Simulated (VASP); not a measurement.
# Cr2B3 (Pmc2_1) in VASP: a series of runs, part 2 of 2

VASP 6.6.1. Earlier steps stand in the parts before.

## Step 3: Single point, PBE

INCAR reads:

```
SYSTEM = Cr2B3
ALGO = Normal ; EDIFF = 1E-6
ENCUT = 700 ; GGA = PE
GGA_COMPAT = .FALSE. ; ISIF = 2
ISMEAR = 0 ; LASPH = .TRUE.
LCHARG = .FALSE. ; LREAL = .FALSE.
LWAVE = .FALSE. ; NBANDS = 48
NELM = 120 ; PREC = Accurate
SIGMA = 0.1
```

KPOINTS reads:

```
k-points
0
G
  6 4 4
  0 0 0
```

POSCAR reads:

```
Cr2B3
1.0
    3.5874246504      0.0000000000      0.0000000000
    0.0000000000      7.2099648104      0.0000000000
    0.0000000000      0.0000000000      3.9109728040
Cr B
4 6
Direct
    0.0000000000      0.5909872518      0.4550270147
    0.0000000000      0.0818674367      0.0264022617
    0.0000000000      0.4090127482      0.9550270147
    0.0000000000      0.9181325633      0.5264022617
    0.5000000000      0.2277075165      0.0408668194
    0.5000000000      0.7722924835      0.5408668194
    0.5000000000      0.4628120425      0.2034114728
    0.5000000000      0.0054030890      0.7743593981
    0.5000000000      0.5371879575      0.7034114728
    0.5000000000      0.9945969110      0.2743593981
```

Potentials or basis: VASP PAW PBE potentials, release 64 (Cr_sv, B).

On the command line:

```console
> cat potpaw_PBE.64/Cr_sv/POTCAR potpaw_PBE.64/B/POTCAR > POTCAR
> mpirun -np 1 vasp_std > vasp.out
```

OUTCAR:

```text
SYSTEM = Cr2B3
   EDIFF = 1E-6
   ENCUT = 700
   GGA = PE
   ISIF = 2
   ISMEAR = 0
   LASPH = .TRUE.
   LREAL = .FALSE.
   NELM = 120
   PREC = Accurate

 ion  position               nearest neighbor table
   1  0.000  0.591  0.455-   9 2.08   9 2.08   6 2.24   6 2.24   7 2.24   7 2.24   3 2.35   3 2.35
                             4 2.38
   2  0.000  0.082  0.026-   5 2.08   5 2.08   8 2.12   8 2.12  10 2.13  10 2.13   4 2.28   4 2.28
                             3 2.38
   3  0.000  0.409  0.955-   7 2.08   7 2.08   5 2.24   5 2.24   9 2.24   9 2.24   1 2.35   1 2.35
                             2 2.38
   4  0.000  0.918  0.526-   6 2.08   6 2.08  10 2.12  10 2.12   8 2.13   8 2.13   2 2.28   2 2.28
                             1 2.38
   5  0.500  0.228  0.041-   7 1.81   8 1.91  10 1.91   2 2.08   2 2.08   3 2.24   3 2.24
   6  0.500  0.772  0.541-   9 1.81  10 1.91   8 1.91   4 2.08   4 2.08   1 2.24   1 2.24
   7  0.500  0.463  0.203-   5 1.81   9 2.03   9 2.03   3 2.08   3 2.08   1 2.24   1 2.24
   8  0.500  0.005  0.774-   5 1.91   6 1.91  10 1.96  10 1.96   2 2.12   2 2.12   4 2.13   4 2.13

   9  0.500  0.537  0.703-   6 1.81   7 2.03   7 2.03   1 2.08   1 2.08   3 2.24   3 2.24
  10  0.500  0.995  0.274-   6 1.91   5 1.91   8 1.96   8 1.96   4 2.12   4 2.12   2 2.13   2 2.13

  LATTYP: Found a simple orthorhombic cell.
 ALAT       =     3.5874246504
 B/A-ratio  =     1.0901895329
 C/A-ratio  =     2.0097885010

  Lattice vectors:

 A1 = (  -3.5874246504,   0.0000000000,   0.0000000000)
 A2 = (   0.0000000000,   0.0000000000,   3.9109728040)
 A3 = (   0.0000000000,   7.2099648104,   0.0000000000)

Analysis of symmetry for initial positions (statically):
=====================================================================
 Subroutine PRICEL returns:
 Original cell was already a primitive cell.

 Routine SETGRP: Setting up the symmetry group for a
 simple orthorhombic supercell.

 Subroutine GETGRP returns: Found  4 space group operations
 (whereof  2 operations were pure point group operations)
 out of a pool of  8 trial point group operations.

The static configuration has the point symmetry C_1h.
 The point group associated with its full space group is C_2v.

Analysis of symmetry for dynamics (positions and initial velocities):
=====================================================================
 Subroutine PRICEL returns:
 Original cell was already a primitive cell.

 Routine SETGRP: Setting up the symmetry group for a
 simple orthorhombic supercell.

 Subroutine GETGRP returns: Found  4 space group operations
 (whereof  2 operations were pure point group operations)
 out of a pool of  8 trial point group operations.

The dynamic configuration has the point symmetry C_1h.
 The point group associated with its full space group is C_2v.

 Subroutine INISYM returns: Found  4 space group operations
 (whereof  2 operations are pure point group operations),
 and found     1 'primitive' translations

----------------------------------------------------------------------------------------

                                     Primitive cell

  volume of cell :     101.1581

  direct lattice vectors                    reciprocal lattice vectors
     3.587424650  0.000000000  0.000000000     0.278751499  0.000000000  0.000000000
     0.000000000  7.209964810  0.000000000     0.000000000  0.138696932  0.000000000
     0.000000000  0.000000000  3.910972804     0.000000000  0.000000000  0.255690860

  length of vectors
     3.587424650  7.209964810  3.910972804     0.278751499  0.138696932  0.255690860

[... 84 lines left out ...]
   NGX,Y,Z   is equivalent  to a cutoff of  14.83, 14.76, 15.30 a.u.
   NGXF,Y,Z  is equivalent  to a cutoff of  29.66, 29.51, 30.61 a.u.
 SYSTEM =  Cr2B3
   PREC   = accura    normal or accurate (medium, high low for compatibility)
   ISTART =      0    job   : 0-new  1-cont  2-samecut
   ICHARG =      2    charge: 1-file 2-atom 10-const
   ISPIN  =      1    spin polarized calculation?
   LNONCOLLINEAR =      F non collinear calculations
   LSORBIT =      F    spin-orbit coupling
   LASPH  =      T    aspherical Exc in radial PAW
   ENCUT  =  700.0 eV  51.45 Ry    7.17 a.u.   7.74 15.55  8.44*2*pi/ulx,y,z
   NELM   =    120;   NELMIN=  2; NELMDL= -5     # of ELM steps
   EDIFF  = 0.1E-05   stopping-criterion for ELM
   LREAL  =      F    real-space projection
   EDIFFG = 0.1E-04   stopping-criterion for IOM
   NSW    =      0    number of steps for IOM
   IBRION =     -1    ionic relax: 0-MD 1-quasi-New 2-CG
   NFREE  =      0    steps in history (QN), initial steepest desc. (CG)
   ISIF   =      2    stress and relaxation
   ISYM   =      2    0-nonsym 1-usesym 2-fastsym
   POTIM  = 0.5000    time-step for ionic-motion
   TEBEG  =    0.0;   TEEND  =   0.0 temperature during run
   PSTRESS=    0.0 pullay stress
   NELECT =      74.0000    total number of electrons
   NUPDOWN=      -1.0000    fix difference up-down
   EMIN   =  10.00;   EMAX   =-10.00  energy-range for DOS
   EFERMI =   0.00;   METHOD = LEGACY
   ISMEAR =     0;   SIGMA  =   0.10  broadening in eV -4-tet -1-fermi 0-gaus
   EFERMI_NEDOS =   21; number of points for ismear=-14 and -15
   IALGO  =     38    algorithm
   IMIX   =      4    mixing-type and parameters
     AMIX     =   0.40;   BMIX     =  1.00
     AMIX_MAG =   1.60;   BMIX_MAG =  1.00
  volume/ion in A,a.u.               =      10.12        68.26
  Fermi-wavevector in a.u.,A,eV,Ry     =   1.475090  2.787516 29.604784  2.175890
  Thomas-Fermi vector in A             =   2.589782
   LORBIT       =      0    0 simple, 1 ext, 2 COOP (PROOUT), +10 PAW based schemes
   GGA     = PE    functional components
   LHFCALC =     F    Hartree Fock is set to
   AEXX    =    0.0000 exact exchange contribution
   IVDW    =     0    specifies the selected vdW correction
   LEPSILON=     F    determine dielectric tensor
   LRPA    =     F    only Hartree local field effects (RPA)
 non-spin polarized calculation
 Gauss-broadening in eV      SIGMA  =   0.10
  energy-cutoff  :      700.00
  volume of cell :      101.16
 maximum number of plane-waves:      4285
 NGX is ok and might be reduce to    32
   NGX = 15   NGY = 31   NGZ = 17

 number of electron      74.0000008 magnetization

 Free energy of the ion-electron system (eV)
  ---------------------------------------------------
  ext. energy  EPLUGINS =         0.00000000
  ---------------------------------------------------
  free energy    TOTEN  =       -76.29768107 eV

  energy without entropy =      -76.27269581  energy(sigma->0) =      -76.28518844

 E-fermi :   8.4624     XC(G=0): -11.9001

 val. band max:        8.4323373000   @ k =   0.1667   0.0000   0.0000
 cond. band min:       8.4729813963   @ k =   0.1667   0.0000   0.2500
 fundamental gap:      0.0406440963
 Fermi energy:         8.4623792002

 k-point     1 :       0.0000    0.0000    0.0000
  band No.  band energies     occupation
      1     -63.2284      2.00000
      2     -63.0796      2.00000
      3     -63.0730      2.00000
      4     -62.8704      2.00000
      5     -34.8040      2.00000
      6     -34.7715      2.00000
[... 1213 lines left out ...]
     47      11.2805      0.00000
     48      11.4811      0.00000

 [... further k-points ...]

------------------------ aborting loop because EDIFF is reached ----------------------------------------

  FORCE on cell =-STRESS in cart. coord.  units (eV):
  Direction    XX          YY          ZZ          XY          YZ          ZX
  --------------------------------------------------------------------------------------
  -------------------------------------------------------------------------------------
  Total       -0.4494510     -0.1398998     -0.4924236      0.0000000      0.0000000      0.0000000
  in kB       -7.1185606     -2.2157808     -7.7991752      0.0000000      0.0000000      0.0000000
  external PRESSURE =      -5.7111722 kB  Pullay stress =       0.0000000 kB

 VOLUME and BASIS-vectors are now :
 -----------------------------------------------------------------------------
  energy-cutoff  :      700.00
  volume of cell :      101.16
      direct lattice vectors                 reciprocal lattice vectors
     3.587424650  0.000000000  0.000000000     0.278751499  0.000000000  0.000000000
     0.000000000  7.209964810  0.000000000     0.000000000  0.138696932  0.000000000
     0.000000000  0.000000000  3.910972804     0.000000000  0.000000000  0.255690860

 POSITION                                       TOTAL-FORCE (eV/Angst)
 -----------------------------------------------------------------------------------
      0.00000      4.26100      1.77960         0.000000      0.046337     -0.006942
      0.00000      0.59026      0.10326         0.000000     -0.002137      0.017502
      0.00000      2.94897      3.73508         0.000000     -0.046337     -0.006942
      0.00000      6.61970      2.05874         0.000000      0.002137      0.017502
      1.79371      1.64176      0.15983         0.000000      0.007658     -0.025883
      1.79371      5.56820      2.11532         0.000000     -0.007658     -0.025883
      1.79371      3.33686      0.79554         0.000000      0.035520      0.021016
      1.79371      0.03896      3.02850         0.000000      0.021990     -0.005692
      1.79371      3.87311      2.75102         0.000000     -0.035520      0.021016
      1.79371      7.17101      1.07301         0.000000     -0.021990     -0.005692
 -----------------------------------------------------------------------------------
    total drift:                               -0.000000      0.000000      0.005232

  FREE ENERGIE OF THE ION-ELECTRON SYSTEM (eV)
  ---------------------------------------------------
  free  energy   TOTEN  =       -76.2976810675 eV

  energy  without entropy=      -76.2726958090  energy(sigma->0) =      -76.28518844
```

Wall time 6.2 min (1 thread of Intel Xeon Platinum 8259CL at 2.50GHz (Skylake/Cascade Lake), shared host); peak memory 0.38 GiB.

Results:

| Quantity | Value |
| --- | --- |
| Free energy | -76.2977 eV |
| Pressure | -0.6 GPa |
| Largest force | 0.047 eV/Å |
| Band gap on the k mesh | zero (bands 37 and 38 overlap by 1.59 eV) |

Forces in eV/Å, atoms in the order of the input:
```
Cr   0.000  0.046 -0.007
Cr   0.000 -0.002  0.018
Cr   0.000 -0.046 -0.007
Cr   0.000  0.002  0.018
B    0.000  0.008 -0.026
B    0.000 -0.008 -0.026
B    0.000  0.036  0.021
B    0.000  0.022 -0.006
B    0.000 -0.036  0.021
B    0.000 -0.022 -0.006
```

Stress tensor (GPa, compression positive):
```
-0.71  0.00  0.00
 0.00 -0.22  0.00
 0.00  0.00 -0.78
```

Caveat: the k points lie up to 0.40 Å⁻¹ apart, too coarse for converged energies and pressures of a metal; the run has no spin polarisation. Spin polarisation is off, so any magnetic state and its effect on volume and gap are missing.

The gap in the log of VASP goes by the Fermi energy; the results here count the filled bands.